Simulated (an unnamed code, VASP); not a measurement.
# Ge10HCl (Cl-terminated Ge(111)): VASP beside the unnamed code, part 2 of 2

One calculation is typed for both programs; each brings its own data sets and cutoff. How far apart do they land?

VASP 6.6.1 and the unnamed code.

So far: Set-up; the unnamed code: band structure, PBE.

### 3. VASP: band structure, PBE

Level of this step: PBE; plane waves and PAW (Ge, H, Cl) (VASP).

The same cell, functional, mesh and smearing now go to VASP, with its own data sets and cutoff.

Lines of VASP's logs that name or quote its potential files are left out.

The input, INCAR:

```
SYSTEM = Ge10HCl
PREC = Normal
ENCUT = 320
EDIFF = 1E-06
NELM = 120
ISMEAR = 0
SIGMA = 0.03
LREAL = .FALSE.
ALGO = Fast
GGA = PE
NBANDS = 36
LORBIT = 11
LWAVE = .FALSE.
LCHARG = .TRUE.
KPAR = 4
IDIPOL = 3
LDIPOL = .TRUE.
DIPOL = 0.5 0.5 0.493
LVHAR = .TRUE.
LVACPOTAV = .TRUE.
NEDOS = 1500
```

The input, POSCAR:

```
Ge10HCl
1.0
    4.0934265367      0.0000000000      0.0000000000
    2.0467132684      3.5450113693      0.0000000000
    0.0000000000      0.0000000000     33.9146422789
Ge H Cl
10 1 1
Direct
    0.3333333300      0.3333333300      0.2830745395
    0.6666666700      0.6666666700      0.3063304673
    0.6666666700      0.6666666700      0.3799167125
    0.0000000000      0.0000000000      0.4046672559
    0.0000000000      0.0000000000      0.4786689879
    0.3333333300      0.3333333300      0.5035419428
    0.3333333300      0.3333333300      0.5775240526
    0.6666666700      0.6666666700      0.6024193719
    0.6666666700      0.6666666700      0.6763006081
    0.0000000000      0.0000000000      0.6997112726
    0.3333333300      0.3333333300      0.2366615240
    0.0000000000      0.0000000000      0.7642001949
```

The input, KPOINTS:

```
Automatic mesh
0
Gamma
9 9 1
0 0 0
```

The input, KPOINTS_OPT:

```
Line mode
14
Line-mode
Reciprocal
  0.00000000   0.00000000   0.00000000 GAMMA
  0.00000000  -0.50000000   0.00000000 M

  0.00000000  -0.50000000   0.00000000 M
  0.33333333  -0.33333333   0.00000000 K

  0.33333333  -0.33333333   0.00000000 K
  0.00000000   0.00000000   0.00000000 GAMMA
```

Potentials, in the order of the species: Ge, H and Cl (PBE family, release 64).

The run is started by

```sh
$ mpirun -np 4 vasp_std
```

Numbers of over 12 decimals in the logs are rounded to 6 here.

What it wrote:

```text
[banner, memory and clock lines left out]
running    4 mpi-ranks, on    1 nodes
 distrk:  each k-point on    1 cores,    4 groups
 distr:  one band on    1 cores,    1 groups

 POSCAR found type information on POSCAR GeH Cl
 POSCAR found :  3 types and      12 ions
 LDA part: xc-table for (Slater+PW92), standard interpolation
 POSCAR, INCAR and KPOINTS ok, starting setup
 FFT: planning ... GRIDC
 FFT: planning ... GRID_SOFT
 FFT: planning ... GRID
 WAVECAR not read
 entering main loop
       N       E                     dE             d eps       ncg     rms          rms(c)
DAV:   1     0.211042120446E+03    0.21104E+03   -0.12415E+04   864   0.686E+02
DAV:   2    -0.252376351268E+02   -0.23628E+03   -0.22615E+03  1196   0.151E+02
DAV:   3    -0.508228170689E+02   -0.25585E+02   -0.25129E+02  1060   0.533E+01
DAV:   4    -0.516353481386E+02   -0.81253E+00   -0.80771E+00  1176   0.106E+01
DAV:   5    -0.516616260313E+02   -0.26278E-01   -0.26265E-01  1148   0.183E+00    0.847E+00
RMM:   6    -0.511072391943E+02    0.55439E+00   -0.44654E-01   954   0.209E+00    0.525E+00
RMM:   7    -0.509239239334E+02    0.18332E+00   -0.68393E-01   976   0.284E+00    0.803E-01
RMM:   8    -0.509292334204E+02   -0.53095E-02   -0.60316E-02  1057   0.101E+00    0.385E-01
RMM:   9    -0.509159278955E+02    0.13306E-01   -0.16784E-02  1079   0.484E-01    0.187E-01
RMM:  10    -0.509141069619E+02    0.18209E-02   -0.41222E-03  1039   0.230E-01    0.972E-02
RMM:  11    -0.509143875838E+02   -0.28062E-03   -0.17507E-03  1074   0.143E-01    0.429E-02
RMM:  12    -0.509144316420E+02   -0.44058E-04   -0.67079E-04  1095   0.906E-02    0.211E-02
RMM:  13    -0.509145653544E+02   -0.13371E-03   -0.18256E-04  1188   0.446E-02    0.102E-02
RMM:  14    -0.509146806967E+02   -0.11534E-03   -0.72895E-05  1060   0.278E-02    0.808E-03
RMM:  15    -0.509148145525E+02   -0.13386E-03   -0.44326E-05  1062   0.189E-02    0.479E-03
RMM:  16    -0.509148654682E+02   -0.50916E-04   -0.16671E-05   993   0.113E-02    0.280E-03
RMM:  17    -0.509149158683E+02   -0.50400E-04   -0.76542E-06   922   0.762E-03    0.170E-03
RMM:  18    -0.509149264003E+02   -0.10532E-04   -0.24136E-06   827   0.419E-03    0.150E-03
RMM:  19    -0.509149489816E+02   -0.22581E-04   -0.14238E-06   812   0.332E-03    0.695E-04
RMM:  20    -0.509149563445E+02   -0.73629E-05   -0.46534E-07   664   0.203E-03    0.552E-04
RMM:  21    -0.509149629599E+02   -0.66154E-05   -0.39643E-07   683   0.163E-03    0.416E-04
RMM:  22    -0.509149638451E+02   -0.88512E-06   -0.52482E-08   424   0.101E-03
|                                                                             |
|           W    W    AA    RRRRR   N    N  II  N    N   GGGG   !!!           |
|           W    W   A  A   R    R  NN   N  II  NN   N  G    G  !!!           |
|           W    W  A    A  R    R  N N  N  II  N N  N  G       !!!           |
|           W WW W  AAAAAA  RRRRR   N  N N  II  N  N N  G  GGG   !            |
|           WW  WW  A    A  R   R   N   NN  II  N   NN  G    G                |
|           W    W  A    A  R    R  N    N  II  N    N   GGGG   !!!           |
|                                                                             |
|     Did not find any points to average over, which means that no vacuum     |
|     field-free region was found. Please increase the size of  your cell     |
|     in the dimension of the dipole correction to obtain accurate            |
|     workfunction values.                                                    |
|                                                                             |

   1 F= -.50914964E+02 E0= -.50914702E+02  d E =-.524194E-03
 Start KPOINTS_OPT (optional k-point list driver)
k-point batch [1-12\42]
       N       E                     dE             ncg
DAV:   1    -0.226422823597E+03   -0.48419E+04      864
DAV:   2    -0.301725686291E+04   -0.27908E+04     1164
DAV:   3    -0.335208508008E+04   -0.33483E+03     1116
DAV:   4    -0.336390917844E+04   -0.11824E+02     1164
DAV:   5    -0.336433295222E+04   -0.42377E+00     1232
DAV:   6    -0.336434291685E+04   -0.99646E-02     1244
DAV:   7    -0.336434327690E+04   -0.36006E-03     1280
DAV:   8    -0.336434328461E+04   -0.77053E-05     1132
DAV:   9    -0.336434328482E+04   -0.20747E-06      808
[...]
k-point batch [37-42\42]
       N       E                     dE             ncg
DAV:   1     0.498558286675E+04   -0.64789E+03      432
DAV:   2     0.358593535234E+04   -0.13996E+04      600
DAV:   3     0.341592634941E+04   -0.17001E+03      568
DAV:   4     0.340877110723E+04   -0.71552E+01      588
DAV:   5     0.340851046148E+04   -0.26065E+00      656
DAV:   6     0.340850522878E+04   -0.52327E-02      588
DAV:   7     0.340850505343E+04   -0.17535E-03      672
DAV:   8     0.340850504801E+04   -0.54214E-05      592
DAV:   9     0.340850504780E+04   -0.20932E-06      432
```

From OUTCAR (step 3):

```text
ion  position               nearest neighbor table
   1  0.333  0.333  0.283-  11 1.57   2 2.49   2 2.49   2 2.49
   2  0.667  0.667  0.306-   1 2.49   1 2.49   1 2.49   3 2.50
   3  0.667  0.667  0.380-   2 2.50   4 2.51   4 2.51   4 2.51
   4  0.000  0.000  0.405-   3 2.51   3 2.51   3 2.51   5 2.51
   5  0.000  0.000  0.479-   6 2.51   6 2.51   6 2.51   4 2.51
   6  0.333  0.333  0.504-   7 2.51   5 2.51   5 2.51   5 2.51
   7  0.333  0.333  0.578-   6 2.51   8 2.51   8 2.51   8 2.51
   8  0.667  0.667  0.602-   9 2.51   7 2.51   7 2.51   7 2.51
   9  0.667  0.667  0.676-  10 2.49  10 2.49  10 2.49   8 2.51
  10  0.000  0.000  0.700-  12 2.19   9 2.49   9 2.49   9 2.49
  11  0.333  0.333  0.237-   1 1.57
  12  0.000  0.000  0.764-  10 2.19

  LATTYP: Found a hexagonal cell.
 ALAT       =     4.0934265367
 C/A-ratio  =     8.2851474125

 Subroutine GETGRP returns: Found  6 space group operations
 (whereof  6 operations were pure point group operations)

The static configuration has the point symmetry C_3v.

 Found     12 irreducible k-points:

   k-points           NKPTS =     12   k-points in BZ     NKDIM =     12   number of bands    NBANDS=     36

   dimension x,y,z NGX =    18 NGY =   18 NGZ =  150
   dimension x,y,z NGXF=    36 NGYF=   36 NGZF=  300

   ENCUT  =  320.0 eV  23.52 Ry    4.85 a.u.   5.97  5.97 49.47*2*pi/ulx,y,z

   NELECT =      48.0000    total number of electrons

 k-points in reciprocal lattice and weights: Automatic mesh
   0.00000000  0.00000000  0.00000000       0.012
   0.11111111  0.00000000  0.00000000       0.074
   0.22222222  0.00000000  0.00000000       0.074
   0.33333333  0.00000000  0.00000000       0.074
   0.44444444  0.00000000  0.00000000       0.074
   0.22222222  0.11111111  0.00000000       0.074
   0.33333333  0.11111111  0.00000000       0.148
   0.44444444  0.11111111  0.00000000       0.148
  -0.44444444  0.11111111  0.00000000       0.074
   0.44444444  0.22222222  0.00000000       0.074
  -0.44444444  0.22222222  0.00000000       0.148
  -0.33333333  0.33333333  0.00000000       0.025

 dipolmoment           0.000000      0.000000      0.129342 electrons x Angstroem

 average (electrostatic) potential at core
       1 -37.2736       2 -37.3225       3 -37.3422       4 -37.3514       5 -37.3483
       6 -37.3490       7 -37.3571       8 -37.3450       9 -37.2331      10 -37.6001
      11 -37.5842      12 -96.1502

 E-fermi :  -0.6740

 k-point     1 :       0.0000    0.0000    0.0000
  band No.  band energies     occupation
    ...
     21      -0.9516      2.00000
     22      -0.9516      2.00000
     23      -0.6977      1.73589
     24      -0.6776      1.13206
     25      -0.6776      1.13205
     26      -0.5654      0.00000
     27      -0.4242      0.00000
     28      -0.1619      0.00000
     29       0.0124      0.00000
     30       1.7040      0.00000
    ...

 k-point     2 :       0.1111    0.0000    0.0000
  band No.  band energies     occupation
    ...
     20      -1.8992      2.00000
     21      -1.5437      2.00000
     22      -1.3753      2.00000
     23      -1.1537      2.00000
     24      -0.8722      2.00000
     25       0.3699      0.00000
     26       0.4914      0.00000
     27       0.6191      0.00000
     28       0.7976      0.00000
     29       1.0338      0.00000
    ...

 k-point     3 :       0.2222    0.0000    0.0000
  band No.  band energies     occupation
    ...
     20      -2.3908      2.00000
     21      -2.0016      2.00000
     22      -1.7234      2.00000
     23      -1.5860      2.00000
     24      -1.2986      2.00000
     25       0.2787      0.00000
     26       0.7547      0.00000
     27       0.8987      0.00000
     28       1.0088      0.00000
     29       1.1240      0.00000
    ...

  Total        0.0274410      0.0274410     -0.8071116      0.0000000     -0.0000000     -0.0000000
  in kB        0.0893343      0.0893343     -2.6275580      0.0000000     -0.0000000     -0.0000000
  external PRESSURE =      -0.8162965 kB  Pullay stress =       0.0000000 kB

  energy-cutoff  :      320.00
  volume of cell :      492.14
      direct lattice vectors                 reciprocal lattice vectors
     4.093426537  0.000000000  0.000000000     0.244294112 -0.141043271  0.000000000
     2.046713268  3.545011369  0.000000000     0.000000000  0.282086542  0.000000000
     0.000000000  0.000000000 33.914642279     0.000000000  0.000000000  0.029485789

 POSITION                                       TOTAL-FORCE (eV/Angst)
 -----------------------------------------------------------------------------------
      2.04671      1.18167      9.60037        -0.000000      0.000000      0.005232
      4.09343      2.36334     10.38909        -0.000000     -0.000000      0.009814
      4.09343      2.36334     12.88474        -0.000000     -0.000000      0.018998
      0.00000      0.00000     13.72415        -0.000000     -0.000000      0.016773
      0.00000      0.00000     16.23389        -0.000000     -0.000000      0.007803
      2.04671      1.18167     17.07744        -0.000000     -0.000000     -0.015948
      2.04671      1.18167     19.58652         0.000000      0.000000     -0.023041
      4.09343      2.36334     20.43084        -0.000000     -0.000000     -0.018566
      4.09343      2.36334     22.93649        -0.000000     -0.000000      0.001090
      0.00000      0.00000     23.73046         0.000000     -0.000000     -0.006037
      2.04671      1.18167      8.02629        -0.000000     -0.000000      0.014097
      0.00000      0.00000     25.91758        -0.000000     -0.000000     -0.010216
 -----------------------------------------------------------------------------------
    total drift:                                0.000177      0.000102      0.000321

  FREE ENERGIE OF THE ION-ELECTRON SYSTEM (eV)
  ---------------------------------------------------
  free  energy   TOTEN  =       -50.9149638451 eV

  energy  without entropy=      -50.9144396515  energy(sigma->0) =      -50.91470175

 vacuum level on the upper side and lower side of the slab         5.302         3.688

 total charge
# of ion       s       p       d       tot
------------------------------------------
    1        1.113   1.271   0.066   2.449
    2        1.126   1.221   0.053   2.400
    3        1.132   1.201   0.053   2.386
    4        1.136   1.193   0.052   2.381
    5        1.137   1.191   0.052   2.380
    6        1.137   1.190   0.052   2.380
    7        1.138   1.189   0.052   2.379
    8        1.136   1.194   0.052   2.382
    9        1.143   1.214   0.051   2.407
   10        1.125   1.154   0.093   2.372
   11        0.529   0.010   0.000   0.539
   12        1.609   3.482   0.000   5.090
--------------------------------------------------
tot         13.461  15.508   0.576  29.545

[... 3 further parts left out ...]
```

The data set Ge keeps the semicore shell frozen, which is cheaper and a little less accurate.

### 4. Side by side

Known differences besides the PAW data sets themselves: the data sets hold 148 valence electrons in the unnamed code (default PAW (the set named soft_2) files) and 48 in VASP; the cutoff is 420 eV in the unnamed code and 320 eV in VASP (PREC = Normal); VASP leaves aspherical gradient terms in its spheres out (LASPH is not set), the unnamed code keeps them. Total energies have different zeros and are not compared.

Both answers:

| quantity | unnamed code | VASP | difference |
| --- | --- | --- | --- |
| work function, lower of the two faces (eV) | 4.39 | 4.36 | +0.03 |
| work function, higher of the two faces (eV) | 6.00 | 5.98 | +0.03 |

At this near-relaxed geometry the largest component of a force difference is 179 meV/Å. Levels from 3 eV below to 2 eV above the Fermi level differ by 14 meV r.m.s. and 24 meV at most; each VASP level is matched to the nearest of the unnamed code, which flatters the figure a little.

### 5. Looking for the cause

The difference is large enough to ask for its cause, so further runs change the set-up of one program at a time, as the table lists.

| run | r.m.s. force difference (meV/Å) |
| --- | --- |
| as above | 42 |
| norm-conserving potentials (cutoff 1061 eV) | 43 |

The further unnamed-code run took 3 min on 4 threads of Arm Neoverse V1, shared host.

### 6. Results

```yaml
r_m_s_force_difference_band_structure_pbe: 42 meV/Å
```

In words: The r.m.s. force difference is 42 meV/Å (band structure, PBE), beyond the 12 meV/Å picked in this series as the mark of a large difference. For band structure, PBE: no further run halves the r.m.s. force difference; only the unnamed code's side was varied. 1 further run on this material is not shown. Differences of this kind measure data sets and numerical settings, not the functional's error against experiment.

[Lines on the potential files, build, host, timing and source positions are cut from VASP's logs without a mark.]

[Logs are printed without paths, hosts, clocks, repeated set-up lines and the standing remarks that a program may print on its own settings, such as how far it seeks lower states.]

[Hosts, paths, dates, database ids (printed as entryN), source tags and the programs' standing remarks are cut or masked in the printed files.]
